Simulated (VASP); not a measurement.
Method: PBEsol GGA, VASP's PBE PAW potentials (set 64) (plane waves; VASP).

VASP input:

POSCAR:
```
Sn(100) slab
1.0
  4.6226096094   0.0000000000   0.0000000000
  0.0000000000   4.6226096094   0.0000000000
  0.0000000000   0.0000000000  28.1864965277
Sn
8
Cart
  1.1556524024   2.3113048047   8.3730524720
  1.1556524024   0.0000000000  10.0073901002
  3.4669572071   0.0000000000  11.6417277284
  3.4669572071   2.3113048047  13.2760653565
  1.1556524024   2.3113048047  14.9104311712
  1.1556524024   0.0000000000  16.5447687993
  3.4669572071   0.0000000000  18.1791064275
  3.4669572071   2.3113048047  19.8134440557
```

### KPOINTS
```
K-points
0
Gamma
6 6 1
```

INCAR:
```
ALGO = Normal
DIPOL = 0.5 0.5 0.5
EDIFF = 1E-5
EDIFFG = -0.03
ENCUT = 400
GGA = PS
IBRION = 2
IDIPOL = 3
ISIF = 2
ISMEAR = 1
LASPH = .TRUE.
LCHARG = .FALSE.
LDIPOL = .TRUE.
LMAXMIX = 4
LREAL = .FALSE.
LWAVE = .TRUE.
NELM = 100
NELMIN = 4
NSW = 50
PREC = Normal
SIGMA = 0.1
SYSTEM = Sn(100) slab
```

POTCAR, in this order: Sn_d (PBE.64 set). Program: vasp_std.

Output

File OSZICAR:
```
       N       E                     dE             d eps       ncg     rms          rms(c)
DAV:   1     0.989738941024E+03    0.98974E+03   -0.49677E+04  2432   0.154E+03
DAV:   2     0.982150418911E+02   -0.89152E+03   -0.87195E+03  2240   0.410E+02
DAV:   3    -0.240013923817E+02   -0.12222E+03   -0.11867E+03  2442   0.180E+02
DAV:   4    -0.313986211140E+02   -0.73972E+01   -0.73023E+01  2368   0.485E+01
DAV:   5    -0.317027265283E+02   -0.30411E+00   -0.30386E+00  2816   0.868E+00    0.609E+00
DAV:   6    -0.311980586238E+02    0.50467E+00   -0.42459E-01  2629   0.112E+01    0.334E+00
DAV:   7    -0.310845319929E+02    0.11353E+00   -0.43306E-01  2643   0.135E+01    0.128E+00
DAV:   8    -0.310716764761E+02    0.12856E-01   -0.36623E-01  2404   0.559E+00    0.454E-01
DAV:   9    -0.310752497862E+02   -0.35733E-02   -0.70493E-02  2576   0.206E+00    0.389E-01
DAV:  10    -0.310744421887E+02    0.80760E-03   -0.72792E-03  2690   0.647E-01    0.238E-01
DAV:  11    -0.310747501204E+02   -0.30793E-03   -0.33970E-03  2319   0.628E-01    0.490E-02
DAV:  12    -0.310749204815E+02   -0.17036E-03   -0.81012E-04  2413   0.376E-01    0.285E-02
DAV:  13    -0.310750272125E+02   -0.10673E-03   -0.28240E-04  2729   0.115E-01    0.209E-02
DAV:  14    -0.310750995833E+02   -0.72371E-04   -0.11137E-04  2278   0.609E-02    0.765E-03
DAV:  15    -0.310751617590E+02   -0.62176E-04   -0.12622E-05  1570   0.236E-02    0.547E-03
DAV:  16    -0.310752532331E+02   -0.91474E-04   -0.10526E-05  1490   0.199E-02    0.318E-03
DAV:  17    -0.310753071431E+02   -0.53910E-04   -0.60795E-06  1526   0.198E-02    0.232E-03
DAV:  18    -0.310753356750E+02   -0.28532E-04   -0.41725E-06  1480   0.133E-02    0.136E-03
DAV:  19    -0.310753455248E+02   -0.98498E-05   -0.13636E-06  1456   0.847E-03
   1 F= -.31075346E+02 E0= -.31074902E+02  d E =-.310753E+02
       N       E                     dE             d eps       ncg     rms          rms(c)
DAV:   1    -0.310757466131E+02   -0.41094E-03   -0.14591E+00  2393   0.415E+00    0.244E-01
DAV:   2    -0.310802369098E+02   -0.44903E-02   -0.46037E-02  3031   0.110E+00    0.702E-02
DAV:   3    -0.310803623234E+02   -0.12541E-03   -0.14165E-03  2478   0.355E-01    0.569E-02
DAV:   4    -0.310803721637E+02   -0.98402E-05   -0.12319E-04  2431   0.164E-01    0.423E-02
DAV:   5    -0.310803773326E+02   -0.51690E-05   -0.52321E-05  2293   0.540E-02
   2 F= -.31080377E+02 E0= -.31080140E+02  d E =-.503181E-02
       N       E                     dE             d eps       ncg     rms          rms(c)
DAV:   1    -0.310778034614E+02    0.25687E-02   -0.16818E+00  2390   0.445E+00    0.257E-01
DAV:   2    -0.310829631465E+02   -0.51597E-02   -0.53080E-02  3033   0.119E+00    0.783E-02
DAV:   3    -0.310831100545E+02   -0.14691E-03   -0.16923E-03  2459   0.399E-01    0.629E-02
DAV:   4    -0.310831236372E+02   -0.13583E-04   -0.15439E-04  2463   0.170E-01    0.474E-02
DAV:   5    -0.310831283388E+02   -0.47016E-05   -0.57546E-05  2353   0.631E-02
   3 F= -.31083128E+02 E0= -.31083116E+02  d E =-.778281E-02
       N       E                     dE             d eps       ncg     rms          rms(c)
DAV:   1    -0.310824868879E+02    0.63675E-03   -0.30851E-01  2384   0.190E+00    0.110E-01
DAV:   2    -0.310834308693E+02   -0.94398E-03   -0.97323E-03  3025   0.498E-01    0.340E-02
DAV:   3    -0.310834558500E+02   -0.24981E-04   -0.29013E-04  2440   0.159E-01    0.274E-02
DAV:   4    -0.310834578749E+02   -0.20248E-05   -0.23488E-05  1586   0.719E-02
   4 F= -.31083458E+02 E0= -.31083539E+02  d E =-.811235E-02
       N       E                     dE             d eps       ncg     rms          rms(c)
DAV:   1    -0.310834145081E+02    0.41342E-04   -0.78918E-03  2374   0.306E-01    0.241E-02
DAV:   2    -0.310834387018E+02   -0.24194E-04   -0.24682E-04  2875   0.824E-02    0.201E-03
DAV:   3    -0.310834397368E+02   -0.10351E-05   -0.80859E-06  1135   0.277E-02    0.175E-03
DAV:   4    -0.310834398737E+02   -0.13686E-06   -0.12721E-06  1117   0.135E-02
   5 F= -.31083440E+02 E0= -.31083503E+02  d E =-.809435E-02
       N       E                     dE             d eps       ncg     rms          rms(c)
DAV:   1    -0.310832534130E+02    0.18632E-03   -0.31801E-01  2444   0.209E+00    0.111E-01
DAV:   2    -0.310842408804E+02   -0.98747E-03   -0.10005E-02  2878   0.518E-01    0.314E-02
DAV:   3    -0.310842552499E+02   -0.14369E-04   -0.15478E-04  2892   0.668E-02    0.296E-02
DAV:   4    -0.310842549234E+02    0.32651E-06   -0.43449E-06  1137   0.287E-02
   6 F= -.31084255E+02 E0= -.31084329E+02  d E =-.815050E-03
       N       E                     dE             d eps       ncg     rms          rms(c)
DAV:   1    -0.310828382939E+02    0.14170E-02   -0.63131E-01  2447   0.294E+00    0.153E-01
DAV:   2    -0.310847985817E+02   -0.19603E-02   -0.19884E-02  2884   0.730E-01    0.467E-02
DAV:   3    -0.310848280624E+02   -0.29481E-04   -0.31062E-04  2977   0.933E-02    0.435E-02
DAV:   4    -0.310848277377E+02    0.32462E-06   -0.79554E-06  1173   0.392E-02
   7 F= -.31084828E+02 E0= -.31084919E+02  d E =-.138786E-02
```

### OUTCAR
```
------------------------ aborting loop because EDIFF is reached ----------------------------------------
  FORCE on cell =-STRESS in cart. coord.  units (eV):
  Direction    XX          YY          ZZ          XY          YZ          ZX
  --------------------------------------------------------------------------------------
  Total       -1.7204847     -1.0555007      0.3877775      0.0000000      0.0000000      0.0000000
  in kB       -4.5766305     -2.8077186      1.0315201      0.0000000      0.0000000      0.0000000
  external PRESSURE =      -2.1176097 kB  Pullay stress =       0.0000000 kB
  volume of cell :      602.30
      direct lattice vectors                 reciprocal lattice vectors
     4.622609609  0.000000000  0.000000000     0.216328023  0.000000000  0.000000000
     0.000000000  4.622609609  0.000000000     0.000000000  0.216328023  0.000000000
     0.000000000  0.000000000 28.186496528     0.000000000  0.000000000  0.035477981
 POSITION                                       TOTAL-FORCE (eV/Angst)
 -----------------------------------------------------------------------------------
      1.15565      2.31130      8.33985        -0.000000      0.000000     -0.027359
      1.15565      0.00000     10.01879        -0.000000      0.000000     -0.010168
      3.46696      0.00000     11.65052         0.000000      0.000000     -0.028246
      3.46696      2.31130     13.28397         0.000000     -0.000000     -0.005697
      1.15565      2.31130     14.90252         0.000000      0.000000      0.005697
      1.15565      0.00000     16.53598         0.000000      0.000000      0.028246
      3.46696      0.00000     18.16770         0.000000      0.000000      0.010168
      3.46696      2.31130     19.84665         0.000000     -0.000000      0.027359
 -----------------------------------------------------------------------------------
    total drift:                                0.000000     -0.000000      0.000000
  FREE ENERGIE OF THE ION-ELECTRON SYSTEM (eV)
  ---------------------------------------------------
  free  energy   TOTEN  =       -31.0848277377 eV

  energy  without entropy=      -31.0851029754  energy(sigma->0) =      -31.08491948

 reached required accuracy - stopping structural energy minimisation
```
(Selected blocks of OUTCAR.)

**CONTCAR**
```
Sn(100) slab
   1.00000000000000
     4.6226096094000004    0.0000000000000000    0.0000000000000000
     0.0000000000000000    4.6226096094000004    0.0000000000000000
     0.0000000000000000    0.0000000000000000   28.1864965277000010
  Sn
     8
Direct
     0.2500000000000000    0.5000000000000000    0.2958810177264356
     0.2500000000000000    0.0000000000000000    0.3554465950776604
     0.7500000000000000    0.0000000000000000    0.4133368447404033
     0.7500000000000000    0.5000000000000000    0.4712885132743936
     0.2500000000000000    0.5000000000000000    0.5287114867256064
     0.2500000000000000    0.0000000000000000    0.5866631552595967
     0.7500000000000000    0.0000000000000000    0.6445534049223396
     0.7500000000000000    0.5000000000000000    0.7041189822735644
```

File OUTCAR:
```
 val. band max:       -0.2405660626   @ k =   0.1667   0.0000   0.0000

 cond. band min:      -0.1929084150   @ k =   0.3333   0.3333   0.0000


 Fermi energy:        -0.2041662277

 k-point     1 :       0.0000    0.0000    0.0000
  band No.  band energies     occupation
      1     -21.5602      2.00000
      2     -21.5467      2.00000
      3     -21.5358      2.00000
      4     -21.5021      2.00000
      5     -21.4768      2.00000
      6     -21.4382      2.00000
      7     -21.4316      2.00000
      8     -21.4237      2.00000
      9     -21.4098      2.00000
     10     -21.3946      2.00000
     11     -21.3465      2.00000
     12     -21.3438      2.00000
     13     -21.3317      2.00000
     14     -21.2958      2.00000
     15     -21.2955      2.00000
     16     -21.2869      2.00000
     17     -21.2823      2.00000
     18     -21.2822      2.00000
     19     -21.2734      2.00000
     20     -21.2518      2.00000
     21     -21.2517      2.00000
     22     -21.2477      2.00000
     23     -21.1977      2.00000
     24     -21.1790      2.00000
     25     -21.1781      2.00000
     26     -21.1712      2.00000
     27     -21.1554      2.00000
     28     -21.1523      2.00000
     29     -21.1225      2.00000
     30     -21.1161      2.00000
     31     -20.9807      2.00000
     32     -20.9799      2.00000
     33     -20.9406      2.00000
     34     -20.9406      2.00000
     35     -20.9403      2.00000
     36     -20.9390      2.00000
     37     -20.9278      2.00000
     38     -20.9270      2.00000
     39     -20.8702      2.00000
     40     -20.8701      2.00000
     41     -10.2113      2.00000
     42      -9.6021      2.00000
     43      -8.7941      2.00000
     44      -7.7490      2.00000
     45      -6.4757      2.00000
     46      -4.9719      2.00000
     47      -3.3684      2.00000
     48      -2.1067      2.00000
     49      -2.0970      2.00000
     50      -1.7753      2.00000
     51      -1.4868      2.00000
...
```

Unless said otherwise, spin-orbit coupling is left out, though it shifts the bands of the heavy elements here.

The cell is a thin slab with vacuum, built from Sn (diamond, grey tin, stable below 13 °C): (100) face, unreconstructed. Its 1×1 surface cell has no room for the dimers that (100) faces of diamond-type crystals tend to form. The slab is metallic in this run: the printed band edges are only the mesh levels on either side of the Fermi energy, not a gap.
